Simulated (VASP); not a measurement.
These are PBEsol GGA, VASP's PBE PAW potentials (set 64) (plane waves; VASP) values and carry that method's errors.

VASP ran on this input.

**KPOINTS**
```
Automatic mesh
0
Gamma
6 6 6
0 0 0
```

### POSCAR
```
Li2Se
1.0
  0.0000000000   2.9789826007   2.9789826007
  2.9789826007   0.0000000000   2.9789826007
  2.9789826007   2.9789826007   0.0000000000
Li Se
2 1
Direct
  0.2500000000   0.2500000000   0.2500000000
  0.7500000000   0.7500000000   0.7500000000
  1.0000000000   0.0000000000   1.0000000000
```

### INCAR
```
LREAL = .FALSE.
LWAVE = .FALSE.
SYSTEM = Li2Se
EDIFFG = -0.01   ! ionic stop
EDIFF = 1E-7   ! SCF stop (eV)
IBRION = 2   ! conjugate gradients
NSW = 40   ! most ionic steps
GGA = PS
LASPH = .TRUE.   ! aspherical one-centre terms
NELM = 100   ! most electronic steps
SIGMA = 0.05
ENCUT = 600   ! plane-wave cut-off (eV)
ALGO = Normal
LCHARG = .FALSE.
PSTRESS = 100   ! kbar
ISIF = 3   ! ions, shape and volume
LMAXMIX = 4   ! l cut-off of mixed one-centre charges
ISMEAR = 0
PREC = Accurate
```

POTCAR, in this order: Li_sv Se (PBE.64 set). Program: vasp_std.

The run wrote:

**OSZICAR**
```
       N       E                     dE             d eps       ncg     rms          rms(c)
DAV:   1     0.368302624038E+02    0.36830E+02   -0.62849E+03   320   0.130E+03
DAV:   2    -0.553737510900E+01   -0.42368E+02   -0.41049E+02   384   0.192E+02
DAV:   3    -0.115984017109E+02   -0.60610E+01   -0.60446E+01   576   0.535E+01
DAV:   4    -0.117632939661E+02   -0.16489E+00   -0.16483E+00   452   0.118E+01
DAV:   5    -0.117671164480E+02   -0.38225E-02   -0.38220E-02   494   0.136E+00    0.277E+00
DAV:   6    -0.115819097958E+02    0.18521E+00   -0.30800E-01   352   0.244E+00    0.170E+00
DAV:   7    -0.115569279266E+02    0.24982E-01   -0.15536E-01   442   0.188E+00    0.684E-01
DAV:   8    -0.115600527408E+02   -0.31248E-02   -0.19108E-02   422   0.102E+00    0.194E-01
DAV:   9    -0.115599636015E+02    0.89139E-04   -0.13497E-03   436   0.198E-01    0.989E-02
DAV:  10    -0.115601142109E+02   -0.15061E-03   -0.24372E-04   356   0.115E-01    0.379E-02
DAV:  11    -0.115601148261E+02   -0.61515E-06   -0.15343E-05   446   0.346E-02    0.149E-02
DAV:  12    -0.115601172992E+02   -0.24732E-05   -0.47530E-06   354   0.150E-02    0.550E-03
DAV:  13    -0.115601168737E+02    0.42552E-06   -0.61024E-07   420   0.667E-03    0.150E-03
DAV:  14    -0.115601167193E+02    0.15448E-06   -0.28649E-08   204   0.186E-03    0.439E-04
DAV:  15    -0.115601167358E+02   -0.16542E-07   -0.16396E-08   192   0.111E-03
   1 F= -.82600455E+01 E0= -.82600455E+01  d E =-.826005E+01
       N       E                     dE             d eps       ncg     rms          rms(c)
DAV:   1    -0.122643933234E+02   -0.70428E+00   -0.18796E+01   324   0.354E+01    0.656E+00
DAV:   2    -0.115710032608E+02    0.69339E+00   -0.18588E+00   364   0.127E+01    0.321E+00
DAV:   3    -0.114023359260E+02    0.16867E+00   -0.62584E-01   330   0.447E+00    0.168E+00
DAV:   4    -0.113969408643E+02    0.53951E-02   -0.44108E-02   432   0.147E+00    0.396E-01
DAV:   5    -0.113954483639E+02    0.14925E-02   -0.17128E-02   410   0.831E-01    0.265E-01
DAV:   6    -0.113948758822E+02    0.57248E-03   -0.15611E-03   398   0.312E-01    0.828E-02
DAV:   7    -0.113948777914E+02   -0.19092E-05   -0.74948E-05   384   0.733E-02    0.190E-02
DAV:   8    -0.113948769984E+02    0.79297E-06   -0.31293E-06   458   0.179E-02    0.415E-03
DAV:   9    -0.113948768129E+02    0.18556E-06   -0.61728E-07   386   0.614E-03    0.721E-04
DAV:  10    -0.113948768173E+02   -0.43780E-08   -0.16537E-08   176   0.151E-03
   2 F= -.86033403E+01 E0= -.86033403E+01  d E =-.343295E+00
       N       E                     dE             d eps       ncg     rms          rms(c)
DAV:   1    -0.113468923409E+02    0.47984E-01   -0.56227E-01   346   0.591E+00    0.106E+00
DAV:   2    -0.113270543232E+02    0.19838E-01   -0.77021E-02   406   0.217E+00    0.589E-01
DAV:   3    -0.113214886254E+02    0.55657E-02   -0.18370E-02   344   0.823E-01    0.261E-01
DAV:   4    -0.113212885358E+02    0.20009E-03   -0.85391E-04   480   0.214E-01    0.100E-01
DAV:   5    -0.113212657900E+02    0.22746E-04   -0.19661E-04   560   0.105E-01    0.407E-02
DAV:   6    -0.113212517945E+02    0.13995E-04   -0.23699E-05   540   0.519E-02    0.772E-03
DAV:   7    -0.113212516391E+02    0.15540E-06   -0.17886E-06   356   0.116E-02    0.163E-03
DAV:   8    -0.113212516494E+02   -0.10300E-07   -0.33818E-08   234   0.227E-03
   3 F= -.86136463E+01 E0= -.86136463E+01  d E =-.353601E+00
       N       E                     dE             d eps       ncg     rms          rms(c)
DAV:   1    -0.113106773963E+02    0.10574E-01   -0.99034E-03   338   0.781E-01    0.140E-01
DAV:   2    -0.113103291214E+02    0.34827E-03   -0.14195E-03   408   0.289E-01    0.790E-02
DAV:   3    -0.113102289835E+02    0.10014E-03   -0.32015E-04   352   0.109E-01    0.342E-02
DAV:   4    -0.113102259089E+02    0.30746E-05   -0.14974E-05   512   0.284E-02    0.136E-02
DAV:   5    -0.113102255669E+02    0.34195E-06   -0.30262E-06   570   0.134E-02    0.514E-03
DAV:   6    -0.113102252314E+02    0.33552E-06   -0.34554E-07   366   0.674E-03    0.101E-03
DAV:   7    -0.113102251980E+02    0.33423E-07   -0.62391E-08   210   0.248E-03
   4 F= -.86136817E+01 E0= -.86136817E+01  d E =-.353636E+00
       N       E                     dE             d eps       ncg     rms          rms(c)
DAV:   1    -0.113145072126E+02   -0.42820E-02   -0.14209E-03   338   0.295E-01    0.527E-02
DAV:   2    -0.113144573687E+02    0.49844E-04   -0.20490E-04   408   0.109E-01    0.299E-02
DAV:   3    -0.113144432560E+02    0.14113E-04   -0.45928E-05   352   0.413E-02    0.129E-02
DAV:   4    -0.113144424936E+02    0.76238E-06   -0.21159E-06   496   0.107E-02    0.514E-03
DAV:   5    -0.113144423942E+02    0.99359E-07   -0.42232E-07   548   0.506E-03
   5 F= -.86137063E+01 E0= -.86137063E+01  d E =-.246242E-04
```

**OUTCAR**
```
------------------------ aborting loop because EDIFF is reached ----------------------------------------
  FORCE on cell =-STRESS in cart. coord.  units (eV):
  Direction    XX          YY          ZZ          XY          YZ          ZX
  --------------------------------------------------------------------------------------
  Total        2.7000285      2.7000285      2.7000285     -0.0000000      0.0000000     -0.0000000
  in kB       99.9737979     99.9737979     99.9737979     -0.0000000      0.0000000     -0.0000000
  external PRESSURE =      -0.0262021 kB  Pullay stress =     100.0000000 kB
  volume of cell :       43.27
      direct lattice vectors                 reciprocal lattice vectors
     0.000000000  2.786469192  2.786469192    -0.179438553  0.179438553  0.179438553
     2.786469192  0.000000000  2.786469192     0.179438553 -0.179438553  0.179438553
     2.786469192  2.786469192  0.000000000     0.179438553  0.179438553 -0.179438553
 POSITION                                       TOTAL-FORCE (eV/Angst)
 -----------------------------------------------------------------------------------
      1.39323      1.39323      1.39323        -0.000000     -0.000000     -0.000000
      4.17970      4.17970      4.17970         0.000000      0.000000      0.000000
      2.78647      2.78647      0.00000        -0.000000     -0.000000     -0.000000
 -----------------------------------------------------------------------------------
    total drift:                                0.000000      0.000000      0.000000
  FREE ENERGIE OF THE ION-ELECTRON SYSTEM (eV)
  ---------------------------------------------------
  free  energy   TOTEN  =       -11.3144423942 eV

  energy  without entropy=      -11.3144423942  energy(sigma->0) =      -11.31444239
  enthalpy is  TOTEN    =        -8.6137062900 eV   P V=        2.7007361043

 reached required accuracy - stopping structural energy minimisation
```
(Selected blocks of OUTCAR.)

### CONTCAR
```
Li2Se
   1.00000000000000
     0.0000000000000000    2.7864691915337936    2.7864691915337936
     2.7864691915337936    0.0000000000000000    2.7864691915337936
     2.7864691915337936    2.7864691915337936    0.0000000000000000
  Li              Se
     2     1
Direct
     0.2500000000000000    0.2500000000000000    0.2500000000000000
     0.7500000000000000    0.7500000000000000    0.7500000000000000
     0.0000000000000000    0.0000000000000000    1.0000000000000000
```

Energy and stress use the plane-wave basis of the starting cell.

The compound is Li2Se in the antifluorite structure. This run relaxes it under an external pressure of 10 GPa. Symmetry was kept, so distortions that lower it aren't found.
